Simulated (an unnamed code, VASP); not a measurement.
**Cross-check of TiAu (Ti-Au-Au-Ti stack, (100) layers) between VASP and the unnamed code**

One calculation is typed for both programs; each brings its own data sets. How far apart do they land? The cell is taken from a series of runs on this material, whose earlier steps may have relaxed, scaled, displaced or heated it; both programs get it as it stands.

Program: the unnamed code. Level of theory: plane waves, with VASP 6.6.1 beside it; PBEsol. Results are calculated unless marked as measured.

## Step 1: Starting point

The cell holds 4 atoms: 2 Ti and 2 Au. Its edges and angles: a = 2.757 Å, b = 2.757 Å, c = 36.040 Å, α = 90.0°, β = 90.0°, γ = 90.0°. It derives from TiAu. Vacuum lies along c.

## Step 2: unnamed code: zone-centre phonons, PBEsol

The unnamed code runs on its PAW soft_1 files.

Second derivatives magnify differences that forces hide, and they need a tight electronic threshold.

Input file input.yaml:

```yaml
crystal:
  lattice:
    - [2.7569083539, 0.0, 0.0]
    - [0.0, 2.7569083539, 0.0]
    - [0.0, 0.0, 36.0400001536]
  atoms:
    - { symbol: Ti, position: [0.0, 0.0, 0.1506401278] }
    - { symbol: Au, position: [0.5, 0.5, 0.2059340737] }
    - { symbol: Au, position: [0.0, 0.0, 0.2690936712] }
    - { symbol: Ti, position: [0.5, 0.5, 0.3243876171] }
  periodic: [true, true, false]
kpoints:
  mp_grid: { grid: [6, 6, 1] }
hamiltonian:
  xc: pbesol
  pseudopotentials: { kind: paw, paw: { folder: soft_1 }, xc_functional: pbe }
scf:
  occupations: { method: methfessel_paxton, width: 0.2 }
output:
  eigenvalues: true
phonons:
  method: dfpt
  qmesh: [2, 2, 1]
  temperatures: { t_max: 1000, t_step: 50 }
  qpath:
    path: [[0.0, 0.0, 0.0], [0.0, 0.5, 0.0], [0.5, 0.5, 0.0], [0.0, 0.0, 0.0]]
    npoints: 10
```

Run with:

```sh
> dft run input.yaml --threads 4 --pin off --max-ram 12288MiB --backend cpu --events-out ev --progress --plain --runs-dir out
```

Numbers of over 12 decimals in the logs are rounded to 6 here.

Log:

```text
Warning: crystal.symmetry: narrowed to the stabiliser of the run's FFT grids — unitary ops 16 → 8. A phonons.method: dfpt run fills in the rows of the dynamical matrix that it does not solve by its symmetry operations, which is exact only for operations that map its FFT grids onto themselves: filled in by any other, the frequencies could depend on the order in which like atoms are typed, or, by more than the grids' own error, on where the crystal sits among the grids' points. Excluded: 8 operations. The run can therefore solve more perturbations, solve them on more k-points, or both, and cost more. [rest of the remark cut]
Engine: dft, aarch64-unknown-linux-gnu
Pseudopotentials: kind: paw
Pseudopotential: Ti, paw, valence charge 12, recommended cutoff 420 eV (normal), soft_1/Ti.paw
Pseudopotential: Au, paw, valence charge 19, recommended cutoff 420 eV (normal), soft_1/Au.paw
Functional definition: PBEsol
  exchange = pbesol_x
  correlation = pbesol_c
Crystal: 4 atoms, lattice volume = 273.924 Å³
Basis set: ecut = 420 eV, 5445 PW (Γ), exchange–correlation on 40×40×486 points (8 copies of the dense FFT grid, shifted against one another)
Bands: 38, of which v1, the nominal top of the filled ones, is band 31 counted from 1 (30 counted from 0)
Symmetry: 16 space group operations
k-points: 10 of 36 (irreducible under 8 space group operations)
Non-local potential: Ti, projectors of the file, l = 0: 3, l = 1: 2, l = 2: 3, l = 3: 1
Non-local potential: Au, projectors of the file, l = 0: 3, l = 1: 2, l = 2: 2, l = 3: 1
PAW form: soft (Blöchl's): semilocal exchange-correlation on the pseudo side does not see the compensation charge
PAW frozen core: Ti, regenerated for the run's functional, and the local potential with it (the file was generated under x = pbe(κ = 0.804, μ = 0.219515), c = pbe(β = 0.066725))
PAW frozen core: Au, regenerated for the run's functional, and the local potential with it (the file was generated under x = pbe(κ = 0.804, μ = 0.219515), c = pbe(β = 0.066725))
PAW one-centre angular grid: Ti, 590 points (default); XC on 64 Gauss nodes
PAW one-centre angular grid: Au, 590 points (default); XC on 64 Gauss nodes
Initial density: superposition of atomic densities (neutral atoms: chi_scale 0, normalization atom)
Initial wavefunctions: pseudopotential atomic-orbital guess
Functional: x = pbesol(κ = 0.804, μ = 0.123457), c = pbesol(β = 0.046)
SCF iter   1: F=—  HF=-30969.782725 eV  |F-HF|=—  |Δ(HF+E_count)|=         —  Δρ=8.51e-2  dr2=7.54e1  ethr=3.10e-3  ⟨swp⟩=13.8  Hψ=2527  notcnv=0
preconditioner: auto → LDOS  [metal: Δε(μ)=0.118 eV  Ē_g=4.262 eV  σ=0.200 eV  W_gap=0.43  n_scr=24 (ndim 8)  ℏωp=12.3 eV  f_vac=0.698  D(μ)=2.30/eV (n_scr^D=14)  β→1.0]
SCF iter   2: F=—  HF=-30973.582174 eV  |F-HF|=—  |Δ(HF+E_count)|=    3.80e0  S|Δr|=    0.00e0  Δρ=8.85e-2  dr2=5.10e1  ethr=3.10e-3  ⟨swp⟩=6.3  Hψ=1341  notcnv=0  defer=11
SCF iter   3: F=—  HF=-30964.701189 eV  |F-HF|=—  |Δ(HF+E_count)|=    8.88e0  S|Δr|=    0.00e0  Δρ=2.96e-2  dr2=6.98e0  ethr=3.10e-3  ⟨swp⟩=4.6  Hψ=1173  notcnv=0  defer=5
SCF iter   4: F=—  HF=-30963.920580 eV  |F-HF|=—  |Δ(HF+E_count)|=   7.81e-1  S|Δr|=    0.00e0  Δρ=5.55e-3  dr2=6.08e-1  ethr=3.10e-3  ⟨swp⟩=3.3  Hψ=890  notcnv=0  defer=6
SCF iter   5: F=—  HF=-30963.900012 eV  |F-HF|=—  |Δ(HF+E_count)|=   2.06e-2  S|Δr|=    0.00e0  Δρ=4.54e-3  dr2=1.29e-1  ethr=9.81e-4  ⟨swp⟩=2.1  Hψ=692  notcnv=0  defer=6
SCF iter   6: F=—  HF=-30963.881470 eV  |F-HF|=—  |Δ(HF+E_count)|=   1.85e-2  S|Δr|=    0.00e0  Δρ=1.22e-3  dr2=9.46e-3  ethr=2.08e-4  ⟨swp⟩=3.6  Hψ=737  notcnv=0  defer=6
SCF iter   7: F=—  HF=-30963.882000 eV  |F-HF|=—  |Δ(HF+E_count)|=   5.30e-4  S|Δr|=    0.00e0  Δρ=8.98e-4  dr2=5.58e-3  ethr=1.53e-5  ⟨swp⟩=3.9  Hψ=851  notcnv=0  defer=6
SCF iter   8: F=—  HF=-30963.881636 eV  |F-HF|=—  |Δ(HF+E_count)|=   3.64e-4  S|Δr|=    0.00e0  Δρ=5.24e-4  dr2=3.62e-3  ethr=9.00e-6  ⟨swp⟩=2.6  Hψ=546  notcnv=0  defer=6
SCF iter   9: F=—  HF=-30963.881520 eV  |F-HF|=—  |Δ(HF+E_count)|=   1.16e-4  S|Δr|=    0.00e0  Δρ=1.02e-4  dr2=3.81e-5  ethr=5.85e-6  ⟨swp⟩=2.6  Hψ=502  notcnv=0  defer=6
SCF iter  10: F=—  HF=-30963.881579 eV  |F-HF|=—  |Δ(HF+E_count)|=   5.87e-5  S|Δr|=    0.00e0  Δρ=7.32e-5  dr2=4.44e-5  ethr=6.14e-8  ⟨swp⟩=4.1  Hψ=951  notcnv=0  defer=6
SCF iter  11: F=—  HF=-30963.881572 eV  |F-HF|=—  |Δ(HF+E_count)|=   6.74e-6  S|Δr|=    0.00e0  Δρ=2.05e-5  dr2=4.70e-6  ethr=6.14e-8  ⟨swp⟩=2.9  Hψ=636  notcnv=0  defer=6
SCF iter  12: F=—  HF=-30963.881616 eV  |F-HF|=—  |Δ(HF+E_count)|=   4.38e-5  S|Δr|=    0.00e0  Δρ=7.78e-6  dr2=2.90e-7  ethr=7.58e-9  ⟨swp⟩=3.2  Hψ=650  notcnv=0  defer=6
SCF iter  13: F=—  HF=-30963.881616 eV  |F-HF|=—  |Δ(HF+E_count)|=   6.03e-8  S|Δr|=    0.00e0  Δρ=3.15e-6  dr2=6.85e-8  ethr=4.68e-10  ⟨swp⟩=4.0  Hψ=858  notcnv=0  defer=6
SCF iter  14: F=—  HF=-30963.881616 eV  |F-HF|=—  |Δ(HF+E_count)|=   2.04e-9  S|Δr|=    0.00e0  Δρ=1.51e-6  dr2=1.04e-8  ethr=1.10e-10  ⟨swp⟩=3.5  Hψ=770  notcnv=0  defer=6
SCF iter  15: F=—  HF=-30963.881616 eV  |F-HF|=—  |Δ(HF+E_count)|=   4.41e-9  S|Δr|=    0.00e0  Δρ=4.57e-7  dr2=1.91e-9  ethr=1.67e-11  ⟨swp⟩=3.8  Hψ=839  notcnv=0  defer=6
SCF iter  16: F=—  HF=-30963.881616 eV  |F-HF|=—  |Δ(HF+E_count)|=   2.18e-9  S|Δr|=    0.00e0  Δρ=1.12e-7  dr2=7.19e-11  ethr=3.08e-12  ⟨swp⟩=3.9  Hψ=825  notcnv=0  defer=6
SCF iter  17: F=—  HF=-30963.881616 eV  |F-HF|=—  |Δ(HF+E_count)|=  7.20e-10  S|Δr|=    0.00e0  Δρ=4.48e-8  dr2=1.89e-11  ethr=1.00e-12  ⟨swp⟩=2.4  Hψ=530  notcnv=0  defer=6
SCF iter  18: F=-30963.881616 eV  HF=-30963.881616 eV  |F-HF|=8.00e-11  |Δ(HF+E_count)|=  5.82e-11  S|Δr|=    0.00e0  Δρ=1.58e-8  dr2=1.49e-12  ethr=1.00e-12  ⟨swp⟩=17.2  Hψ=2755  notcnv=0
SCF 1 converged in 18 iterations: F = -30963.881616 eV  dr2 = 1.49e-12
  greatest PAW one-centre occupation: 1.000 electrons in one spin orbital (limit 2), on the Au atom at site 2 (counted from 0), in its partial waves of l = 0
phonons: the bands overlap, so this run is a metal and interpolates without the dipole-dipole term. If the crystal is really an insulator or semiconductor, its LO-TO splitting is missing
NSCF: frozen V_eff on 10 k-points
NSCF: frozen V_eff on 16 k-points
DFPT response loops at q = (0, 0, 0) (fractional): preconditioner auto → none (partly filled bands, converged f_vac=0.707); β = 0.50; Broyden in place of MSR1
NSCF: frozen V_eff on 32 k-points
DFPT response loops at q = (0, -0.5, 0) (fractional): mixed as the last ones told, above
NSCF: frozen V_eff on 32 k-points
DFPT response loops at q = (-0.5, -0.5, 0) (fractional): mixed as the last ones told, above
SCF converged after 18 iterations
Stability not checked: this state was not tested for a lower state beside it, because cold or Methfessel-Paxton smearing, or corrected tetrahedra, fill the levels in a way that the test cannot read (fill_not_monotonic; see scf.lower_state_search)
Free energy (F): -30963.881616 eV
Harris-Foulkes:  -30963.881616 eV  (|F-HF|=8.00e-11)
Internal energy: -30963.879179 eV  (E = F + TS)
E sigma→0 (E₀):  -30963.881007 eV
Entropy (-TS):   -0.002437 eV (-0.609 meV/atom)
Fermi energy:    -4.345024 eV
--- Per-component energies (eV) ---
  E_band       = -2126.680846
  E_kinetic    = 1717.772749
  E_local      = -302493.444096  (includes V_loc(G=0)·N_el)
  E_nonlocal   = 325.155690
  E_hartree    = 150138.538440
  E_xc         = -658.571726
  E_vxc        = -811.921690  (∫ρ·V_xc dr)
  E_paw        = -21213.735521  (= ΣΔE_a)
  E_vpaw       = -1141.323439  (= ΣTr[D̂ρ^β])
  E_aug_tail   = 0.002913  (compensation charges beyond the density's cutoff)
  E_ewald      = 141219.504548
  E_core_change = 0.897823  (= ΣΔE_core)
  E_smearing   = -0.002437  (= −TS)
  E_closure    = -0.000000  (closes the sum)
  Σ components = -30963.881616   (vs F -30963.881616, Δ=0.00e0)
--- Band table (eV; the first three rows and the last of 10) ---
  k-point 0: bands = [... 27 lower, -7.2244, -6.9454, -5.4171, -5.3004, -5.2761, -4.3611, -4.3537, -3.6095, ... 3 higher]
  k-point 1: bands = [... 27 lower, -7.3231, -6.4154, -5.4600, -4.9240, -4.8722, -4.3646, -4.0733, -3.6451, ... 3 higher]
  k-point 2: bands = [... 27 lower, -7.4627, -5.3537, -5.3325, -4.7601, -4.4295, -4.0699, -3.2343, -2.8577, ... 3 higher]
  k-point 9: bands = [... 27 lower, -5.4929, -4.7526, -4.7526, -3.7119, -3.7119, -2.3057, -2.3057, -1.0518, ... 3 higher]
--- Phonons (Γ-DFPT): 8 representative perturbations + reference (Σ response iterations 41) ---
  ASR residual: 7.996e-5 → 0.000e0 eV/Å²; symmetrization residual: 4.930e-5 eV/Å²
  The last average, over the group as it would stand without the narrowing to the FFT grids, took up to 1.949e-5 eV/Å² of the zone centre's force constants
  ASR residual per site (eV/Å²): 1.72e-5 5.35e-5 8.00e-5 5.13e-5
  Γ frequencies (cm⁻¹): 0.00 0.00 0.00 41.23 41.23 83.89 130.03 130.03 134.06 134.06 194.14 194.80
--- Phonons (arbitrary-q DFPT): 3 irreducible q on the 2×2×1 mesh ---
  q = [0.0000, 0.0000, 0.0000] (star 1, of the zone-centre solve; hermiticity 1.22e-5, symmetrization 1.07e-12, taken by the last average 2.41e-6): -0.00 -0.00 0.00 41.23 41.23 83.89 130.03 130.03 134.06 134.06 194.14 194.80
  q = [0.0000, -0.5000, 0.0000] (star 2, 12 solved perturbations on 16 of 36 k-point pairs; hermiticity 2.17e-6, symmetrization 1.44e-8, taken by the last average 9.12e-7): 63.34 63.34 68.75 68.75 76.23 76.23 139.12 139.12 192.91 192.91 227.08 227.08
  q = [-0.5000, -0.5000, 0.0000] (star 1, 8 solved perturbations in 104 linear systems a pass and spin channel, the states on 16 of 36 k-point pairs; hermiticity 2.40e-6, symmetrization 6.13e-9, taken by the last average 1.01e-6): 58.88 58.88 149.35 149.35 153.60 153.60 164.78 164.78 262.56 262.56 270.86 270.86
  sum rule: each row above includes the acoustic sum rule's correction from the zone centre's row sums; it moved no ω² by more than (0.54 cm⁻¹)²
  mesh force constants: q→R imaginary residual 8.39e-18; ASR residual 7.996e-5 → 0.000e0 eV/Å²; symmetrization residual 3.553e-15 eV/Å²
  interpolated dispersion: 31 rows × 12 modes
  density of states and harmonic sums: on the 22×22×1 q-mesh, interpolated from the force constants of a 2×2×1 supercell (no non-analytic term)
  largest difference from the sums on the solved wave vectors: F 1.21e-1 eV, S 1.83e-4 and C_V 6.27e-5 eV/K
  zero-point energy: 0.102061 eV/cell   skipped modes (ω ≤ 0): 5, of them read as no rigid motion or as one in doubt: 2 (1.653e-2 modes/cell left out, lowest -4.82 cm⁻¹)   left out of the sums: 1.89e-3 of the cell's modes: C_V's classical limit lies that fraction below 3 k_B per atom; for a crystal, a wire or a layer, F and S can be off by more, and a phonons.interpolated_qmesh denser along its periods is the remedy for the sampling
```

The job ended after 3.5 min (4 threads of Arm Neoverse V1, shared host; peak memory 1.1 GiB).

(Continued in part 2 of 3.)

[Lines on the potential files, build, host, timing and source positions are cut from VASP's logs without a mark.]

[Logs are printed without paths, hosts, clocks, repeated set-up lines and the standing remarks that a program may print on its own settings, such as how far it seeks lower states.]

[Hosts, paths, dates, database ids (printed as entryN), source tags and the programs' standing remarks are cut or masked in the printed files.]

[VASP runs that did not converge can be left out without a line of their own.]
